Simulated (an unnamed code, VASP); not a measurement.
# Si (Si strained to the junction's net): VASP beside the unnamed code, part 2 of 2

Aim: how closely do two programs agree when they are given the same cell, functional and k mesh? Of the first pair: The structure shown is the start of the unnamed-code relaxation below; VASP solves that cell, so the two are compared at the walk's first step.

VASP 6.6.1 and the unnamed code.

So far: Starting point; the unnamed code: relaxation, PBE with D3(BJ); VASP: single point, PBE with D3(BJ), start cell, pair 1.

### Step 3. VASP: single point, PBE with D3(BJ), start cell, pair 1 (continued)

Level of this step: PBE with D3(BJ); plane waves and PAW (Si) (VASP).

Numbers of over 12 decimals in the logs are rounded to 6 here.

OUTCAR, selected parts (step 3):

```text
ion  position               nearest neighbor table
   1  0.000  0.000  0.000-   6 2.31   6 2.31   6 2.31   2 2.42
   2  0.000  0.000  0.250-   3 2.31   3 2.31   3 2.31   1 2.42
   3  0.333  0.667  0.333-   2 2.31   2 2.31   2 2.31   4 2.42
   4  0.333  0.667  0.583-   5 2.31   5 2.31   5 2.31   3 2.42
   5  0.667  0.333  0.667-   4 2.31   4 2.31   4 2.31   6 2.42
   6  0.667  0.333  0.917-   1 2.31   1 2.31   1 2.31   5 2.42

  LATTYP: Found a hexagonal cell.
 ALAT       =     3.7500000000
 C/A-ratio  =     2.5803813333

 Subroutine GETGRP returns: Found 12 space group operations
 (whereof  6 operations were pure point group operations)

The static configuration has the point symmetry C_3v.
 The point group associated with its full space group is D_3d.

 Found     50 irreducible k-points:

   k-points           NKPTS =     50   k-points in BZ     NKDIM =     50   number of bands    NBANDS=     18

   dimension x,y,z NGX =    24 NGY =   24 NGZ =   64
   dimension x,y,z NGXF=    48 NGYF=   48 NGZF=  128

   ENCUT  =  400.0 eV  29.40 Ry    5.42 a.u.   6.12  6.12 15.78*2*pi/ulx,y,z

   NELECT =      24.0000    total number of electrons

 k-points in reciprocal lattice and weights: Automatic mesh
   0.00000000  0.00000000  0.00000000       0.002
   0.08333333  0.00000000  0.00000000       0.014
   0.16666667  0.00000000  0.00000000       0.014
   0.25000000  0.00000000  0.00000000       0.014
   0.33333333  0.00000000  0.00000000       0.014
   0.41666667  0.00000000  0.00000000       0.014
   0.50000000  0.00000000  0.00000000       0.007
   0.08333333  0.08333333  0.00000000       0.014
   0.16666667  0.08333333  0.00000000       0.028
[...]
-0.25000000 -0.41666667  0.33333333       0.028
   0.33333333  0.33333333  0.33333333       0.009

 average (electrostatic) potential at core
       1 -83.0336       2 -83.0336       3 -83.0336       4 -83.0336       5 -83.0336
       6 -83.0336

 E-fermi :   6.2742

 k-point     1 :       0.0000    0.0000    0.0000
  band No.  band energies     occupation
    ...
      8       5.2400      1.99994
      9       5.2400      1.99994
     10       5.9025      1.95254
     11       6.0779      1.75367
     12       6.0779      1.75367
     13       7.8644      0.00000
     14       8.3241      0.00000
     15       8.3241      0.00000
     16       8.8633      0.00000
     17       8.8633      0.00000
    ...

 k-point     2 :       0.0833    0.0000    0.0000
  band No.  band energies     occupation
    ...
      8       4.8791      2.00000
      9       5.3042      1.99988
     10       5.3611      1.99978
     11       5.8344      1.97570
     12       5.8543      1.97043
     13       7.9479      0.00000
     14       8.6834      0.00000
     15       8.8164      0.00000
     16       8.8365      0.00000
     17       9.1702      0.00000
    ...

 k-point     3 :       0.1667    0.0000    0.0000
  band No.  band energies     occupation
    ...
      8       4.0043      2.00000
      9       4.4005      2.00000
     10       5.0839      1.99999
     11       5.3939      1.99970
     12       5.5921      1.99782
     13       8.1718      0.00000
     14       8.2244      0.00000
     15       8.6469      0.00000
     16       8.9548      0.00000
     17       9.8153      0.00000
    ...

 Edisp (eV)   -1.92132

  Total       3.84162     3.84162    -4.17342     0.00000     0.00000     0.00000
  in kB      52.22960    52.22959   -56.74065     0.00000     0.00000     0.00000
  external pressure =       15.91 kB  Pullay stress =        0.00 kB

  energy-cutoff  :      400.00
  volume of cell :      117.84
      direct lattice vectors                 reciprocal lattice vectors
     3.750000000  0.000000000  0.000000000     0.266666667  0.153960084  0.000000000
    -1.875000000  3.247595000  0.000000000     0.000000000  0.307920169  0.000000000
     0.000000000  0.000000000  9.676430000     0.000000000  0.000000000  0.103343899

 POSITION                                       TOTAL-FORCE (eV/Angst)
 -----------------------------------------------------------------------------------
      0.00000      0.00000      0.00000        -0.000000     -0.000000      0.555357
      0.00000      0.00000      2.41911         0.000000      0.000000     -0.555357
      0.00000      2.16506      3.22548        -0.000000     -0.000000      0.555357
      0.00000      2.16506      5.64458         0.000000      0.000000     -0.555357
      1.87500      1.08253      6.45095        -0.000000      0.000000      0.555357
      1.87500      1.08253      8.87006         0.000000     -0.000000     -0.555357
 -----------------------------------------------------------------------------------
    total drift:                               -0.000000     -0.000089     -0.000057

  FREE ENERGIE OF THE ION-ELECTRON SYSTEM (eV)
  ---------------------------------------------------
  free  energy   TOTEN  =       -34.2719175074 eV

  energy  without entropy=      -34.2680686281  energy(sigma->0) =      -34.26999307

 total charge
# of ion       s       p       d       tot
------------------------------------------
    1        0.752   0.956   0.000   1.708
    2        0.752   0.956   0.000   1.708
    3        0.752   0.956   0.000   1.708
    4        0.752   0.956   0.000   1.708
    5        0.752   0.956   0.000   1.708
    6        0.752   0.956   0.000   1.708
--------------------------------------------------
tot          4.514   5.737   0.000  10.251

[... 3 further parts left out ...]
```

The run ends at a pressure of 1.59 GPa, with forces up to 0.56 eV/Å.

### Step 4. Side by side

Known differences besides the potentials themselves: the cutoff is 420 eV in the unnamed code and 400 eV in VASP. Total energies have different zeros and are not compared.

Forces (eV/Å; atoms numbered as in POSCAR):

| atom | unnamed code x, y, z | VASP x, y, z |
| --- | --- | --- |
| Si1 | 0.000, 0.000, 0.559 | 0.000, 0.000, 0.555 |
| Si2 | 0.000, 0.000, -0.559 | 0.000, 0.000, -0.555 |
| Si3 | 0.000, 0.000, 0.559 | 0.000, 0.000, 0.555 |
| Si4 | 0.000, 0.000, -0.559 | 0.000, 0.000, -0.555 |
| Si5 | 0.000, 0.000, 0.559 | 0.000, 0.000, 0.555 |
| Si6 | 0.000, 0.000, -0.559 | 0.000, 0.000, -0.555 |

The forces differ by 2.0 meV/Å r.m.s., which is 0.6 % of the r.m.s. force of 0.321 eV/Å (both taken over all components).

### Step 5. The unnamed code: relaxation, PBE with D3(BJ)

This run makes the geometry at which the two programs are then compared. The cell compared in this pair holds 115.50 Å³, against 117.84 Å³ for the pair before.

The structure compared here is the end of the unnamed-code relaxation.

This is the run of step 2 again, met here at its other cell.

### Step 6. VASP: single point, PBE with D3(BJ), cell relaxed in part, pair 2

The same cell, functional, mesh and smearing now go to VASP, with its own data sets.

The input, INCAR:

```
SYSTEM = Si
PREC = Accurate
ENCUT = 500
EDIFF = 1E-06
NELM = 120
ISMEAR = -1
SIGMA = 0.1
LREAL = .FALSE.
ALGO = Normal
GGA = PE
IVDW = 12
NBANDS = 18
LORBIT = 11
LWAVE = .FALSE.
LCHARG = .FALSE.
ISIF = 2
LASPH = .TRUE.
GGA_COMPAT = .FALSE.
EFERMI = MIDGAP
KPAR = 2
```

The input, POSCAR:

```
Si
1.0
    3.7500000000      0.0000000000      0.0000000000
   -1.8750000000      3.2475952642      0.0000000000
    0.0000000000      0.0000000000      9.4843045766
Si
6
Direct
    0.0000000000      0.0000000000      0.0015448786
    0.0000000000      0.0000000000      0.2484551214
    0.3333333333      0.6666666667      0.3348782120
    0.3333333333      0.6666666667      0.5817884547
    0.6666666667      0.3333333333      0.6682115453
    0.6666666667      0.3333333333      0.9151217880
```

The input, KPOINTS:

```
Automatic mesh
0
Gamma
12 12 3
0 0 0
```

The projector-augmented-wave data sets are Si (PBE family, release 64).

Run with:

```bash
$ mpirun -np 2 vasp_std
```

Log:

```text
[... set-up lines as in an earlier step ...]
 entering main loop
       N       E                     dE             d eps       ncg     rms          rms(c)
DAV:   1     0.496348402531E+02    0.49635E+02   -0.91688E+03  1800   0.105E+03
DAV:   2    -0.297116674338E+02   -0.79347E+02   -0.76995E+02  2344   0.151E+02
DAV:   3    -0.329673223458E+02   -0.32557E+01   -0.32190E+01  2394   0.297E+01
DAV:   4    -0.330032419237E+02   -0.35920E-01   -0.35886E-01  2480   0.389E+00
[...]
DAV:  11    -0.323822863264E+02   -0.16195E-04   -0.38327E-05  2256   0.334E-02    0.164E-02
DAV:  12    -0.323822879070E+02   -0.15806E-05   -0.19978E-06  2132   0.905E-03    0.745E-03
DAV:  13    -0.323822881089E+02   -0.20187E-06   -0.66317E-07  1536   0.507E-03
   1 F= -.34342825E+02 E0= -.34340534E+02  d E =-.458344E-02
```

OUTCAR, selected parts (step 6):

```text
 Edisp (eV)   -1.96054

  Total       3.57369     3.57369    -0.08294    -0.00000     0.00000     0.00000
  in kB      49.57118    49.57118    -1.15050    -0.00000     0.00000     0.00000
  external pressure =       32.66 kB  Pullay stress =        0.00 kB

 POSITION                                       TOTAL-FORCE (eV/Angst)
 -----------------------------------------------------------------------------------
      0.00000      0.00000      0.01465        -0.000000     -0.000000     -0.000341
      0.00000      0.00000      2.35642         0.000000     -0.000000      0.000341
     -0.00000      2.16506      3.17609        -0.000000      0.000000     -0.000341
     -0.00000      2.16506      5.51786         0.000000     -0.000000      0.000341
      1.87500      1.08253      6.33752        -0.000000      0.000000     -0.000341
      1.87500      1.08253      8.67929         0.000000      0.000000      0.000341
 -----------------------------------------------------------------------------------
    total drift:                               -0.000000     -0.000000     -0.000000

  FREE ENERGIE OF THE ION-ELECTRON SYSTEM (eV)
  ---------------------------------------------------
  free  energy   TOTEN  =       -34.3428254401 eV

  energy  without entropy=      -34.3382420015  energy(sigma->0) =      -34.34053372

[... 1 part as in an earlier step ...]

[... 2 further parts left out ...]
[key lines of the parts left out:]
E-fermi :   6.4905
```

The run ends at a pressure of 3.27 GPa, with forces up to 3.4e-4 eV/Å.

### Step 7. Side by side

What differs besides the data sets and the points named for the pairs above, as far as they apply: the cutoff is 420 eV in the unnamed code and 500 eV in VASP; the unnamed code's pressure holds a Pulay correction, VASP's none. Total energies have different zeros and are not compared.

The two programs side by side:

| quantity | unnamed code | VASP | difference |
| --- | --- | --- | --- |
| pressure (GPa) | 3.36 | 3.27 | +0.09 |
| gap on the k mesh (eV) | 0.346 | 0.346 | 0.000 |

A gap on the mesh is an upper bound, since the band edges may lie between its points.

### Step 8. Outcome

```
r.m.s. force difference (single point, PBE with D3(BJ), start cell, pair 1)                   : 0.64 % of the r.m.s. force
difference in gap on the k mesh (single point, PBE with D3(BJ), cell relaxed in part, pair 2) : -2.9e-4 eV
```

In words: The r.m.s. force difference is 0.64 % of the r.m.s. force (single point, PBE with D3(BJ), start cell, pair 1), within the 3 % picked in this series as the mark of a large difference. How closely two codes agree says nothing of how well the functional describes the real material.

[Lines on the potential files, build, host, timing and source positions are cut from VASP's logs without a mark.]

[Logs are printed without paths, hosts, clocks, repeated set-up lines and the standing remarks that a program may print on its own settings, such as how far it seeks lower states.]

[Hosts, paths, dates, database ids (printed as entryN), source tags and the programs' standing remarks are cut or masked in the printed files.]

[VASP runs that did not converge can be left out without a line of their own.]
